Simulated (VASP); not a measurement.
# Si23O48 (a cell with a defect) in VASP: notebook, part 2 of 3

VASP 6.6.1.

**3. Single point, PBEsol**

File INCAR:

```
ALGO = Normal
EDIFF = 1E-6
ENCUT = 520
GGA = PS
GGA_COMPAT = F
ISIF = 2
ISMEAR = -1
ISYM = -1
LASPH = T
LCHARG = T
LELF = T
LREAL = Auto
LVHAR = T
LWAVE = F
NBANDS = 231
NELM = 120
PREC = Accurate
SIGMA = 0.05
```

File KPOINTS:

```
explicit points
1
Reciprocal
  0.25000000   0.25000000   0.25000000 1
```

File POSCAR:

```
Si23O48
1.0
    9.9016390000      0.0000000000      0.0000000000
   -4.9508190000      8.5750710000      0.0000000000
    0.0000000000      0.0000000000     10.8858800000
Si O
23 48
Direct
    0.2255020000      0.9882330000      0.1699680000
    0.2716190000      0.0174620000      0.6487590000
    0.2443700000      0.5112710000      0.1575140000
    0.2176520000      0.4776150000      0.6466160000
    0.7723880000      0.0119790000      0.1849120000
    0.7277570000      0.9928620000      0.6641950000
    0.7154700000      0.4857950000      0.1817280000
    0.7411140000      0.5143910000      0.6697530000
    0.0173090000      0.2711830000      0.3518320000
    0.9885060000      0.2255580000      0.8307370000
    0.9930230000      0.7273350000      0.3364730000
    0.0123270000      0.7722840000      0.8158380000
    0.4773820000      0.2176310000      0.3542030000
    0.5117710000      0.2439840000      0.8431610000
    0.5145910000      0.7407680000      0.3310180000
    0.4859860000      0.7153930000      0.8189500000
    0.2481080000      0.2477910000      0.0002420000
    0.2616740000      0.7681970000      0.9927970000
    0.2598720000      0.7465170000      0.4994260000
    0.7684140000      0.2614010000      0.0080650000
    0.7464250000      0.2595630000      0.5011090000
    0.7544450000      0.7542880000      0.0003200000
    0.7648160000      0.7645040000      0.5003990000
    0.1905310000      0.1147270000      0.1055250000
    0.2684500000      0.1439100000      0.5480950000
    0.1927980000      0.6233900000      0.0885780000
    0.1877570000      0.6188910000      0.6090930000
    0.7436540000      0.1369160000      0.1126680000
    0.7041230000      0.1310770000      0.6083360000
    0.6981610000      0.6149420000      0.1017130000
    0.6964810000      0.6373800000      0.6108610000
    0.3392810000      0.0667430000      0.2874700000
    0.4031670000      0.1018870000      0.7527700000
    0.4044440000      0.6094110000      0.2335760000
    0.3645440000      0.5531750000      0.7452910000
    0.9184430000      0.1020360000      0.2823880000
    0.8480440000      0.0611830000      0.7795130000
    0.8502680000      0.5651460000      0.2858900000
    0.9062280000      0.6137070000      0.7395280000
    0.4220530000      0.2468480000      0.4949630000
    0.4101180000      0.2751930000      0.9433040000
    0.4147660000      0.7584550000      0.4403020000
    0.4071870000      0.7756740000      0.9200480000
    0.9110210000      0.3153150000      0.4349720000
    0.9254710000      0.3060530000      0.9289830000
    0.9299870000      0.7928700000      0.4465590000
    0.9099990000      0.7988500000      0.9197040000
    0.1433390000      0.2682120000      0.4530480000
    0.1152990000      0.1907270000      0.8947940000
    0.1313060000      0.7036330000      0.3921450000
    0.1368900000      0.7433030000      0.8884120000
    0.6181980000      0.1871200000      0.3918900000
    0.6237140000      0.1922310000      0.9121630000
    0.6377400000      0.6963600000      0.3899040000
    0.6149850000      0.6979150000      0.8990280000
    0.1020570000      0.4023180000      0.2475950000
    0.0666480000      0.3396450000      0.7133330000
    0.0611610000      0.8476860000      0.2211800000
    0.1027120000      0.9184710000      0.7185090000
    0.5532850000      0.3644470000      0.2554620000
    0.6100690000      0.4043280000      0.7674380000
    0.6136480000      0.9057320000      0.2609880000
    0.5655130000      0.8501400000      0.7147560000
    0.2759150000      0.4098970000      0.0573150000
    0.2461520000      0.4221760000      0.5056670000
    0.3062800000      0.9251440000      0.0720320000
    0.3154000000      0.9114560000      0.5649080000
    0.7755620000      0.4069350000      0.0805330000
    0.7585730000      0.4144390000      0.5604620000
    0.7990060000      0.9099110000      0.0808430000
    0.7934150000      0.9297350000      0.5542750000
```

Potentials or basis: VASP PAW PBE potentials, release 64 (Si, O).

Launch:

```
> cat potpaw_PBE.64/Si/POTCAR potpaw_PBE.64/O/POTCAR > POTCAR
> mpirun -np 1 vasp_std > vasp.out
```

OUTCAR:

```text
EDIFF = 1E-6
   ENCUT = 520
   GGA = PS
   ISIF = 2
   ISMEAR = -1
   ISYM = -1
   LASPH = T
   LREAL = Auto
   NELM = 120
   PREC = Accurate

 ion  position               nearest neighbor table
   1  0.226  0.988  0.170-  24 1.62  58 1.62  32 1.62  66 1.63  11 3.05  18 3.06  17 3.08  13 3.12

   2  0.272  0.017  0.649-  67 1.61  33 1.61  59 1.64  25 1.68  19 3.09  12 3.09  14 3.14
   3  0.244  0.511  0.158-  56 1.61  34 1.61  64 1.62  26 1.62  18 3.05  15 3.13  17 3.14   9 3.14

   4  0.218  0.478  0.647-  57 1.61  27 1.62  35 1.66  65 1.70  19 2.95  10 3.12  16 3.14
   5  0.772  0.012  0.185-  28 1.61  62 1.62  70 1.63  36 1.65  15 3.07   9 3.09  20 3.15
   6  0.728  0.993  0.664-  63 1.62  29 1.62  37 1.63  71 1.63  23 3.04  10 3.05  16 3.09  21 3.11

   7  0.715  0.486  0.182-  38 1.62  68 1.63  30 1.63  60 1.65  11 3.09  13 3.14
   8  0.741  0.514  0.670-  61 1.61  69 1.61  39 1.62  31 1.62  23 3.00  12 3.07  14 3.13  21 3.14

   9  0.017  0.271  0.352-  44 1.61  56 1.61  36 1.64  48 1.68  21 3.09   5 3.09   3 3.14
  10  0.989  0.226  0.831-  49 1.62  37 1.62  57 1.62  45 1.63   6 3.05  20 3.06  17 3.08   4 3.12

  11  0.993  0.727  0.336-  38 1.62  50 1.62  58 1.63  46 1.63  23 3.04   1 3.05   7 3.09  19 3.11

  12  0.012  0.772  0.816-  51 1.61  39 1.62  47 1.63  59 1.65   8 3.07   2 3.09  18 3.15
  13  0.477  0.218  0.354-  32 1.61  52 1.62  60 1.66  40 1.70  21 2.95   1 3.12   7 3.14
  14  0.512  0.244  0.843-  33 1.61  61 1.61  41 1.61  53 1.62  20 3.04   8 3.13   2 3.14  17 3.14

  15  0.515  0.741  0.331-  34 1.61  42 1.61  62 1.62  54 1.62  23 3.00   5 3.07   3 3.13  19 3.14

  16  0.486  0.715  0.819-  63 1.62  43 1.63  55 1.63  35 1.65   6 3.09   4 3.14
  17  0.248  0.248  0.000-  41 1.61  64 1.61  49 1.62  24 1.62   1 3.08  10 3.08   3 3.14  14 3.14

  18  0.262  0.768  0.993-  51 1.60  43 1.61  26 1.62  66 1.63   3 3.05   1 3.06  12 3.15
  19  0.260  0.747  0.499-  67 1.61  42 1.61  50 1.62  27 1.62   4 2.95   2 3.09  11 3.11  15 3.14

  20  0.768  0.261  0.008-  28 1.60  68 1.61  53 1.62  45 1.63  14 3.04  10 3.06   5 3.15
  21  0.746  0.260  0.501-  44 1.61  69 1.61  29 1.62  52 1.62  13 2.95   9 3.09   6 3.11   8 3.14

  22  0.754  0.754  0.000-  47 1.63  70 1.63  55 1.63  30 1.63
  23  0.765  0.765  0.500-  54 1.62  31 1.62  71 1.62  46 1.62   8 3.00  15 3.00   6 3.04  11 3.04

  24  0.191  0.115  0.106-   1 1.62  17 1.62
  25  0.268  0.144  0.548-  40 1.46   2 1.68
  26  0.193  0.623  0.089-   3 1.62  18 1.62
  27  0.188  0.619  0.609-   4 1.62  19 1.62
  28  0.744  0.137  0.113-  20 1.60   5 1.61
  29  0.704  0.131  0.608-   6 1.62  21 1.62
[... 40 lines left out ...]
  70  0.799  0.910  0.081-   5 1.63  22 1.63
  71  0.793  0.930  0.554-  23 1.62   6 1.63

IMPORTANT INFORMATION: All symmetrisations will be switched off!
NOSYMM: (Re-)initialisation of all symmetry stuff for point group C_1.

----------------------------------------------------------------------------------------

                                     Primitive cell

  volume of cell :     924.2902

  direct lattice vectors                    reciprocal lattice vectors
     9.901639000  0.000000000  0.000000000     0.100993381  0.058308549  0.000000000
    -4.950819000  8.575071000  0.000000000     0.000000000  0.116617110  0.000000000
     0.000000000  0.000000000 10.885880000     0.000000000  0.000000000  0.091862119

  length of vectors
     9.901639000  9.901638825 10.885880000     0.116617108  0.116617110  0.091862119

  position of ions in fractional coordinates (direct lattice)
     0.225502000  0.988233000  0.169968000
     0.271619000  0.017462000  0.648759000
     0.244370000  0.511271000  0.157514000
     0.217652000  0.477615000  0.646616000
     0.772388000  0.011979000  0.184912000
     0.727757000  0.992862000  0.664195000
[... 63 lines left out ...]
     0.799006000  0.909911000  0.080843000
     0.793415000  0.929735000  0.554275000

  ion indices of the primitive-cell ions
   primitive index   ion index
                 1           1
                 2           2
                 3           3
                 4           4
                 5           5
                 6           6
[... 63 lines left out ...]
                70          70
                71          71

----------------------------------------------------------------------------------------

 KPOINTS: explicit points

Read explicit list of k-points.

 Found      1 k-points:

 Following reciprocal coordinates:
            Coordinates               Weight
  0.250000  0.250000  0.250000      1.000000
   k-points           NKPTS =      1   k-points in BZ     NKDIM =      1   number of bands    NBANDS=    231
   number of dos      NEDOS =    301   number of ions     NIONS =     71
   total plane-waves  NPLWV = 537600
   dimension x,y,z NGX =    80 NGY =   80 NGZ =   84
   dimension x,y,z NGXF=   160 NGYF=  160 NGZF=  168
   ions per type =              23  48
   NGX,Y,Z   is equivalent  to a cutoff of  13.43, 13.43, 12.83 a.u.
   NGXF,Y,Z  is equivalent  to a cutoff of  26.86, 26.86, 25.66 a.u.
 SYSTEM =  unknown system
   PREC   = accura    normal or accurate (medium, high low for compatibility)
   ISTART =      0    job   : 0-new  1-cont  2-samecut
   ICHARG =      2    charge: 1-file 2-atom 10-const
   ISPIN  =      1    spin polarized calculation?
   LNONCOLLINEAR =      F non collinear calculations
   LSORBIT =      F    spin-orbit coupling
   LASPH  =      T    aspherical Exc in radial PAW
   ENCUT  =  520.0 eV  38.22 Ry    6.18 a.u.  18.41 18.41 20.24*2*pi/ulx,y,z
   NELM   =    120;   NELMIN=  2; NELMDL= -5     # of ELM steps
   EDIFF  = 0.1E-05   stopping-criterion for ELM
   LREAL  =      T    real-space projection
   EDIFFG = 0.1E-04   stopping-criterion for IOM
   NSW    =      0    number of steps for IOM
   IBRION =     -1    ionic relax: 0-MD 1-quasi-New 2-CG
   NFREE  =      0    steps in history (QN), initial steepest desc. (CG)
   ISIF   =      2    stress and relaxation
   ISYM   =     -1    0-nonsym 1-usesym 2-fastsym
   POTIM  = 0.5000    time-step for ionic-motion
   TEBEG  =    0.0;   TEEND  =   0.0 temperature during run
   PSTRESS=    0.0 pullay stress
   NELECT =     380.0000    total number of electrons
   NUPDOWN=      -1.0000    fix difference up-down
   EMIN   =  10.00;   EMAX   =-10.00  energy-range for DOS
   EFERMI =   0.00;   METHOD = LEGACY
   ISMEAR =    -1;   SIGMA  =   0.05  broadening in eV -4-tet -1-fermi 0-gaus
   EFERMI_NEDOS =   21; number of points for ismear=-14 and -15
   IALGO  =     38    algorithm
   IMIX   =      4    mixing-type and parameters
     AMIX     =   0.40;   BMIX     =  1.00
     AMIX_MAG =   1.60;   BMIX_MAG =  1.00
  volume/ion in A,a.u.               =      13.02        87.85
  Fermi-wavevector in a.u.,A,eV,Ry     =   1.217306  2.300376 20.161588  1.481835
  Thomas-Fermi vector in A             =   2.352631
   LORBIT       =      0    0 simple, 1 ext, 2 COOP (PROOUT), +10 PAW based schemes
   GGA     = PS    functional components
   LHFCALC =     F    Hartree Fock is set to
   AEXX    =    0.0000 exact exchange contribution
   IVDW    =     0    specifies the selected vdW correction
   LEPSILON=     F    determine dielectric tensor
   LRPA    =     F    only Hartree local field effects (RPA)
 non-spin polarized calculation
  energy-cutoff  :      520.00
  volume of cell :      924.29
 maximum number of plane-waves:     24895
 NGX is ok and might be reduce to    80
   NGX = 37   NGY = 37   NGZ = 41

 number of electron     380.0000031 magnetization

 Free energy of the ion-electron system (eV)
  ---------------------------------------------------
  ext. energy  EPLUGINS =         0.00000000
  ---------------------------------------------------
  free energy    TOTEN  =      -572.24444772 eV

  energy without entropy =     -572.24444772  energy(sigma->0) =     -572.24444772

 E-fermi :   3.0406     XC(G=0):  -9.2204

 val. band max:        1.7718747786   @ k =   0.2500   0.2500   0.2500
 cond. band min:       5.4677407910   @ k =   0.2500   0.2500   0.2500
 fundamental gap:      3.6958660124
 Fermi energy:         3.0405511518

 k-point     1 :       0.2500    0.2500    0.2500
  band No.  band energies     occupation
      1     -19.6249      2.00000
      2     -19.4236      2.00000
      3     -18.4263      2.00000
      4     -18.3153      2.00000
      5     -18.2675      2.00000
      6     -18.1685      2.00000
[... 194 lines left out ...]
    201       9.1035      0.00000
    202       9.1579      0.00000
 [bands above 202 left out]

------------------------ aborting loop because EDIFF is reached ----------------------------------------

  FORCE on cell =-STRESS in cart. coord.  units (eV):
  Direction    XX          YY          ZZ          XY          YZ          ZX
  --------------------------------------------------------------------------------------
  -------------------------------------------------------------------------------------
  Total       11.4496397      2.6970470    -13.3915097     -7.4988236     -2.7543286      4.7956023
  in kB       19.8469624      4.6750982    -23.2130265    -12.9985636     -4.7743909      8.3127628
  external PRESSURE =       0.4363447 kB  Pullay stress =       0.0000000 kB

 VOLUME and BASIS-vectors are now :
 -----------------------------------------------------------------------------
  energy-cutoff  :      520.00
  volume of cell :      924.29
      direct lattice vectors                 reciprocal lattice vectors
     9.901639000  0.000000000  0.000000000     0.100993381  0.058308549  0.000000000
    -4.950819000  8.575071000  0.000000000     0.000000000  0.116617110  0.000000000
     0.000000000  0.000000000 10.885880000     0.000000000  0.000000000  0.091862119

 POSITION                                       TOTAL-FORCE (eV/Angst)
 -----------------------------------------------------------------------------------
     -2.65972      8.47417      1.85025        -0.007188     -0.000653      0.011137
      2.60302      0.14974      7.06231        -0.022274      0.006102      0.012469
     -0.11155      4.38419      1.71468        -0.004325      0.001858      0.000889
     -0.20947      4.09558      7.03898         0.034479     -0.022877      0.012125
      7.58860      0.10272      2.01293         0.015894      0.008009      0.000545
      2.29051      8.51386      7.23035        -0.018392      0.001162      0.003622
[... 63 lines left out ...]
      3.40666      7.80255      0.88005         0.000997      0.008950      0.006873
      3.25316      7.97254      6.03377         0.007008      0.021719     -0.014686
 -----------------------------------------------------------------------------------
    total drift:                               -0.018360     -0.030730      0.008316

  FREE ENERGIE OF THE ION-ELECTRON SYSTEM (eV)
  ---------------------------------------------------
  free  energy   TOTEN  =      -572.2444477210 eV

  energy  without entropy=     -572.2444477210  energy(sigma->0) =     -572.24444772
```

Run time: 8.1 min. Hardware: 1 thread of Intel Xeon 6975P-C (Granite Rapids), shared host; peak memory 1 GiB.

What came out:

```yaml
Free_energy: -572.2444 eV
Pressure: 0.0 GPa
Largest_force: 0.169 eV/Å
Band_gap_on_the_k_mesh: 3.70 eV
```

Forces in eV/Å, atoms in the order of the input:
```
Si  -0.007 -0.001  0.011
Si  -0.022  0.006  0.012
Si  -0.004  0.002  0.001
Si   0.034 -0.023  0.012
Si   0.016  0.008  0.001
Si  -0.018  0.001  0.004
Si  -0.027 -0.007  0.005
Si  -0.012 -0.009  0.001
Si   0.016 -0.017 -0.014
Si   0.003 -0.005 -0.009
Si   0.011 -0.015 -0.001
Si  -0.001  0.021 -0.002
Si  -0.037  0.018 -0.012
Si   0.001 -0.001 -0.001
Si  -0.005 -0.014 -0.002
Si   0.008 -0.026 -0.006
Si   0.004  0.006  0.000
Si   0.007  0.010 -0.010
Si   0.014  0.010 -0.019
Si   0.005  0.013  0.011
Si   0.001  0.017  0.018
Si   0.001  0.001  0.001
Si   0.014  0.021 -0.001
O   -0.018  0.006  0.010
O   -0.154 -0.052  0.035
O   -0.025 -0.002  0.007
O   -0.038  0.010  0.023
O   -0.002  0.005  0.001
O   -0.009  0.008  0.005
O   -0.014  0.008 -0.001
O   -0.032  0.008  0.014
O   -0.007 -0.022 -0.003
O    0.001 -0.007  0.002
O    0.002 -0.005 -0.007
O    0.005 -0.012  0.005
O    0.015 -0.006  0.013
O   -0.002 -0.026  0.014
O   -0.001 -0.017  0.015
O    0.016 -0.013 -0.006
O    0.089  0.107 -0.030
O    0.009  0.003  0.003
O    0.001  0.001  0.011
O    0.010  0.005  0.003
O    0.001  0.013  0.009
O    0.010  0.022  0.000
O    0.018  0.015  0.014
O    0.005  0.004 -0.006
O    0.034 -0.160 -0.039
O    0.013 -0.011 -0.010
O    0.011 -0.006 -0.007
O    0.009  0.002  0.003
O    0.028 -0.025 -0.020
O    0.015 -0.022 -0.005
O    0.022 -0.021 -0.012
O    0.014 -0.007 -0.001
O   -0.006 -0.003 -0.003
O   -0.015 -0.018  0.001
O   -0.021 -0.013 -0.011
O   -0.012  0.011 -0.010
O   -0.011  0.000 -0.002
O   -0.004 -0.004  0.008
O   -0.019  0.004  0.007
O   -0.017 -0.011 -0.013
O   -0.001  0.009 -0.003
O    0.046  0.131  0.030
O    0.015  0.020 -0.006
O    0.011  0.008 -0.009
O   -0.001  0.012 -0.006
O    0.000  0.001 -0.011
O    0.001  0.009  0.007
O    0.007  0.022 -0.015
```

Stress tensor (GPa, compression positive):
```
 1.98 -1.30  0.83
-1.30  0.47 -0.48
 0.83 -0.48 -2.32
```

Levels at points of the mesh, in eV from the valence-band top:
| k point | band 187 | band 188 | band 189 | band 190 | band 191 | band 192 | band 193 | band 194 |
| --- | --- | --- | --- | --- | --- | --- | --- | --- |
| (0.25, 0.25, 0.25) | -0.79 | -0.40 | -0.19 | 0.00 | 3.70 | 3.80 | 5.37 | 5.92 |

Caveat: the PAW data sets were made with another functional, which shifts forces and pressure a little.

[end of part 2 of 3]
